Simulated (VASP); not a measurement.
These are HSE06 screened hybrid, VASP's PBE PAW potentials (set 64) (plane waves; VASP) values and carry that method's errors.

The input files of a VASP run:

POSCAR:
```
Ga31As32
1
   11.5222104216     0.0000000000     0.0000000000
    0.0000000000    11.5222104216     0.0000000000
    0.0000000000     0.0000000000    11.5222104216
Ga As
31 32
Direct
  0.5001183358   0.0005089431   0.0002603962
  0.7494783562   0.2503212685   0.9999195109
  0.7494662911   0.9994171809   0.2508795615
  0.0000492979   0.0000094494   0.0000751652
  0.2508095445   0.2506767657   0.0008364449
  0.4999726492   0.5000566301   0.0003964941
  0.7493680408   0.7493649142   0.0007107728
  0.2507730479   0.0009948136   0.2508261317
  0.5028538884   0.2536934136   0.2538374549
  0.7463811732   0.4971668050   0.2537879355
  0.5000182594   0.0002427870   0.5001350041
  0.7463961217   0.2536838652   0.4973737834
  0.7492548928   0.0008120947   0.7493189967
  0.0000216047   0.4998466023   0.0003224524
  0.2505719466   0.7496853926   0.9997702916
  0.0007461035   0.2506611115   0.2508427954
  0.2532770306   0.5021581226   0.2532563303
  0.4977663774   0.7466400106   0.2534042567
  0.9999754447   0.0003243537   0.5000831560
  0.2535497742   0.2534797349   0.5024690377
  0.7470700018   0.7470580508   0.5020931029
  0.2507207154   0.9995348404   0.7494387109
  0.4975445743   0.2536609977   0.7465962758
  0.7467160746   0.5020213278   0.7468565973
  0.9993122625   0.7495334441   0.2508745473
  0.0001209342   0.5000916084   0.5000618913
  0.2533184438   0.7468361406   0.4978125200
  0.9997015796   0.2504831281   0.7494681976
  0.2534792893   0.4975940855   0.7466910922
  0.5024026140   0.7468464490   0.7470051020
  0.0005538731   0.7494903126   0.7493513210
  0.6256962828   0.1254292069   0.1257597868
  0.8746111545   0.3742955711   0.1256511422
  0.8746018728   0.1255288063   0.3744068597
  0.1250325616   0.1251150239   0.1250840398
  0.3754412954   0.3752139997   0.1261401724
  0.6248086116   0.6246569869   0.1260908020
  0.8749745407   0.8750777670   0.1251034366
  0.3755134024   0.1261313863   0.3754661647
  0.6160109987   0.3839945687   0.3840307214
  0.8741667897   0.6245921006   0.3752487155
  0.6246227100   0.1261264051   0.6246375767
  0.8742471536   0.3752109001   0.6246846203
  0.8749941983   0.1250143518   0.8750616548
  0.1252524220   0.6258021998   0.1255410293
  0.3744171802   0.8749375411   0.1255520339
  0.1259254020   0.3753244398   0.3754121396
  0.3826664015   0.6170775562   0.3828379753
  0.6245996576   0.8743039114   0.3753527906
  0.1255044946   0.1254190275   0.6256349246
  0.3832533765   0.3834415214   0.6165566457
  0.6174494591   0.6175419217   0.6170888316
  0.8747122895   0.8749503333   0.6257345113
  0.3743338149   0.1255300090   0.8747134813
  0.6246952221   0.3751689852   0.8744566247
  0.8746751271   0.6256429606   0.8747195629
  0.1253425312   0.8749355679   0.3743947811
  0.1258650554   0.6247674600   0.6247884568
  0.3753916493   0.8742669227   0.6247664162
  0.1254720317   0.3743214547   0.8748335921
  0.3752041886   0.6247772142   0.8743772951
  0.6256922567   0.8749394863   0.8748550931
  0.1249903250   0.8751007688   0.8750137916
```

### KPOINTS
```
K-points
0
G
 1 1 1
0 0 0
```

**INCAR**
```
SYSTEM  =  Ga31As32
PREC  =  Normal; ENCUT  =  400; LREAL  =  Auto
LASPH  =  .TRUE.; ISYM  =  0; NELECT  =  251.0
EDIFF  =  1E-5; NELM  =  50; NELMIN  =  4
ALGO  =  Normal; LMAXMIX  =  4
ISMEAR  =  0; SIGMA  =  0.05
GGA  =  PE; LHFCALC  =  .TRUE.; AEXX  =  0.25
HFSCREEN  =  0.2; PRECFOCK  =  Fast
ISPIN  =  2; MAGMOM  =  63*0.0159; NUPDOWN  =  1
ISIF  =  0
LWAVE  =  .FALSE.; LCHARG  =  .FALSE.; LORBIT  =  10
```

POTCAR, in this order: Ga As (PBE.64 set). Program: vasp_gam. Read from the step before: WAVECAR.

What VASP printed:

### OSZICAR
```
       N       E                     dE             d eps       ncg     rms          rms(c)
DAV:   1    -0.308782062449E+03   -0.30878E+03   -0.21578E+01   636   0.124E+01    0.135E+01
DAV:   2    -0.308930477268E+03   -0.14841E+00   -0.62886E-01   714   0.126E+00    0.895E+00
DAV:   3    -0.308898088893E+03    0.32388E-01   -0.81610E-02   702   0.490E-01    0.527E+00
DAV:   4    -0.308902238817E+03   -0.41499E-02   -0.46648E-02   729   0.344E-01    0.299E+00
DAV:   5    -0.308902560455E+03   -0.32164E-03   -0.14246E-02   732   0.196E-01    0.171E+00
DAV:   6    -0.308901717277E+03    0.84318E-03   -0.70677E-03   726   0.135E-01    0.961E-01
DAV:   7    -0.308901656251E+03    0.61026E-04   -0.37555E-03   711   0.964E-02    0.525E-01
DAV:   8    -0.308901888496E+03   -0.23224E-03   -0.16839E-03   702   0.640E-02    0.288E-01
DAV:   9    -0.308902226973E+03   -0.33848E-03   -0.76040E-04   720   0.377E-02    0.165E-01
DAV:  10    -0.308902494661E+03   -0.26769E-03   -0.52790E-04   717   0.254E-02    0.968E-02
DAV:  11    -0.308902707095E+03   -0.21243E-03   -0.47458E-04   720   0.210E-02    0.599E-02
DAV:  12    -0.308902872602E+03   -0.16551E-03   -0.33974E-04   717   0.179E-02    0.405E-02
DAV:  13    -0.308902993904E+03   -0.12130E-03   -0.23206E-04   693   0.157E-02    0.311E-02
DAV:  14    -0.308903085179E+03   -0.91275E-04   -0.16956E-04   690   0.135E-02    0.251E-02
DAV:  15    -0.308903152025E+03   -0.66846E-04   -0.12772E-04   648   0.111E-02    0.210E-02
DAV:  16    -0.308903200458E+03   -0.48433E-04   -0.95954E-05   594   0.950E-03    0.178E-02
DAV:  17    -0.308903235481E+03   -0.35023E-04   -0.70282E-05   585   0.829E-03    0.152E-02
DAV:  18    -0.308903260718E+03   -0.25237E-04   -0.49186E-05   555   0.718E-03    0.129E-02
DAV:  19    -0.308903278954E+03   -0.18236E-04   -0.35609E-05   501   0.614E-03    0.110E-02
DAV:  20    -0.308903292092E+03   -0.13137E-04   -0.25663E-05   477   0.521E-03    0.930E-03
DAV:  21    -0.308903301554E+03   -0.94622E-05   -0.18718E-05   441   0.447E-03
   1 F= -.30890330E+03 E0= -.30890306E+03  d E =-.478052E-03  mag=     1.0000
```

File OUTCAR:
```
------------------------ aborting loop because EDIFF is reached ----------------------------------------
  volume of cell :     1529.70
      direct lattice vectors                 reciprocal lattice vectors
    11.522210422  0.000000000  0.000000000     0.086788903  0.000000000  0.000000000
     0.000000000 11.522210422  0.000000000     0.000000000  0.086788903  0.000000000
     0.000000000  0.000000000 11.522210422     0.000000000  0.000000000  0.086788903
  FREE ENERGIE OF THE ION-ELECTRON SYSTEM (eV)
  ---------------------------------------------------
  free  energy   TOTEN  =      -308.9033015538 eV

  energy  without entropy=     -308.9028235023  energy(sigma->0) =     -308.90306253

  exchange ACFDT corr.  =         0.00000000  see jH, gK, PRB 81, 115126

 total charge

# of ion       s       p       d       tot
------------------------------------------
    1        1.093   1.152   0.125   2.371
    2        1.084   1.171   0.131   2.386
    3        1.084   1.172   0.131   2.387
    4        1.083   1.172   0.130   2.385
    5        1.084   1.172   0.131   2.387
    6        1.081   1.172   0.131   2.385
    7        1.084   1.171   0.130   2.385
    8        1.084   1.172   0.130   2.386
    9        1.088   1.150   0.126   2.363
   10        1.088   1.149   0.125   2.362
   11        1.081   1.174   0.132   2.387
   12        1.088   1.148   0.125   2.361
   13        1.084   1.171   0.130   2.386
   14        1.093   1.151   0.124   2.369
   15        1.084   1.171   0.130   2.385
   16        1.084   1.172   0.131   2.387
   17        1.088   1.152   0.125   2.365
   18        1.088   1.150   0.125   2.363
   19        1.094   1.153   0.125   2.372
   20        1.088   1.150   0.125   2.364
   21        1.088   1.151   0.125   2.364
   22        1.084   1.172   0.130   2.386
   23        1.088   1.148   0.125   2.361
   24        1.088   1.149   0.124   2.361
   25        1.084   1.172   0.130   2.386
   26        1.081   1.173   0.131   2.386
   27        1.087   1.152   0.125   2.364
   28        1.084   1.171   0.130   2.385
   29        1.087   1.151   0.125   2.363
   30        1.087   1.151   0.125   2.363
   31        1.084   1.171   0.130   2.385
   32        1.219   1.585   0.025   2.830
   33        1.219   1.584   0.025   2.829
   34        1.220   1.584   0.025   2.829
   35        1.216   1.595   0.025   2.836
   36        1.213   1.601   0.025   2.839
   37        1.213   1.601   0.025   2.838
   38        1.216   1.594   0.025   2.836
   39        1.213   1.601   0.025   2.839
   40        1.263   1.476   0.022   2.762
   41        1.213   1.601   0.025   2.838
   42        1.213   1.600   0.025   2.838
   43        1.213   1.600   0.025   2.837
   44        1.216   1.594   0.025   2.835
   45        1.221   1.581   0.025   2.826
   46        1.221   1.580   0.025   2.826
   47        1.212   1.601   0.025   2.839
   48        1.262   1.472   0.022   2.756
   49        1.212   1.601   0.025   2.838
   50        1.220   1.582   0.025   2.828
   51        1.263   1.473   0.022   2.758
   52        1.262   1.471   0.022   2.756
   53        1.221   1.581   0.025   2.827
   54        1.220   1.582   0.025   2.827
   55        1.213   1.600   0.025   2.837
   56        1.221   1.580   0.025   2.826
   57        1.221   1.580   0.025   2.826
   58        1.212   1.601   0.025   2.838
   59        1.212   1.601   0.025   2.838
   60        1.220   1.582   0.025   2.827
   61        1.213   1.600   0.025   2.837
   62        1.221   1.581   0.025   2.826
   63        1.216   1.594   0.025   2.835
--------------------------------------------------
tot         72.779  86.466   4.751 163.996

 magnetization (x)

# of ion       s       p       d       tot
------------------------------------------
    1       -0.002   0.008   0.002   0.007
    2       -0.000  -0.004  -0.000  -0.005
    3       -0.000  -0.004  -0.001  -0.005
    4        0.000  -0.002  -0.001  -0.003
    5       -0.000  -0.003  -0.001  -0.004
    6        0.001  -0.003  -0.002  -0.004
    7       -0.000  -0.002  -0.001  -0.004
    8       -0.000  -0.003  -0.001  -0.004
    9       -0.002   0.006   0.003   0.007
   10       -0.002   0.009   0.003   0.010
   11        0.001  -0.003  -0.002  -0.004
   12       -0.002   0.005   0.003   0.006
   13       -0.000  -0.003  -0.001  -0.004
   14       -0.002   0.009   0.002   0.008
   15        0.000  -0.002  -0.001  -0.003
   16       -0.000  -0.004  -0.001  -0.005
   17       -0.001   0.003   0.001   0.003
   18       -0.001   0.004   0.001   0.004
   19       -0.002   0.007   0.002   0.006
   20       -0.001   0.003   0.002   0.003
   21       -0.001   0.003   0.001   0.004
   22       -0.000  -0.002  -0.001  -0.003
...
```
(Selected blocks of OUTCAR.)

OUTCAR:
```
 val. band max:        1.8077672560   @ k =   0.0000   0.0000   0.0000

 cond. band min:       2.0147339806   @ k =   0.0000   0.0000   0.0000


 Fermi energy:         1.9090796287

 spin component 1

 k-point     1 :       0.0000    0.0000    0.0000
  band No.  band energies     occupation
      1     -11.7103      1.00000
      2     -10.8364      1.00000
      3     -10.8348      1.00000
      4     -10.8333      1.00000
      5     -10.8313      1.00000
      6     -10.8290      1.00000
      7     -10.7512      1.00000
      8     -10.1824      1.00000
      9     -10.1808      1.00000
     10     -10.1763      1.00000
     11     -10.1664      1.00000
     12     -10.1659      1.00000
     13     -10.1641      1.00000
     14     -10.1593      1.00000
     15     -10.1583      1.00000
     16     -10.1578      1.00000
     17     -10.1553      1.00000
     18     -10.1537      1.00000
     19     -10.1513      1.00000
     20     -10.0314      1.00000
     21     -10.0201      1.00000
     22     -10.0167      1.00000
     23      -9.7854      1.00000
     24      -9.3684      1.00000
     25      -9.3670      1.00000
     26      -9.3640      1.00000
     27      -9.2929      1.00000
     28      -9.2912      1.00000
     29      -9.2882      1.00000
     30      -9.2466      1.00000
     31      -9.2369      1.00000
     32      -9.2322      1.00000
     33      -5.3128      1.00000
     34      -5.3107      1.00000
     35      -5.3050      1.00000
     36      -5.1063      1.00000
     37      -5.1027      1.00000
     38      -5.1004      1.00000
     39      -5.0989      1.00000
     40      -5.0988      1.00000
     41      -5.0545      1.00000
     42      -5.0476      1.00000
     43      -5.0453      1.00000
     44      -5.0419      1.00000
     45      -4.7012      1.00000
     46      -4.0950      1.00000
     47      -4.0944      1.00000
     48      -4.0920      1.00000
     49      -4.0901      1.00000
...
```

The cell is charged, with a uniform compensating background. The supercell is sampled at Γ alone, which is coarse: total energies, pressure and levels can be off, energies of defects by several tenths of an eV.

The cell is a supercell with a defect, built from GaAs (zinc blende): vac_Ga, charge +2. The cell's shape comes from a PBE relaxation.
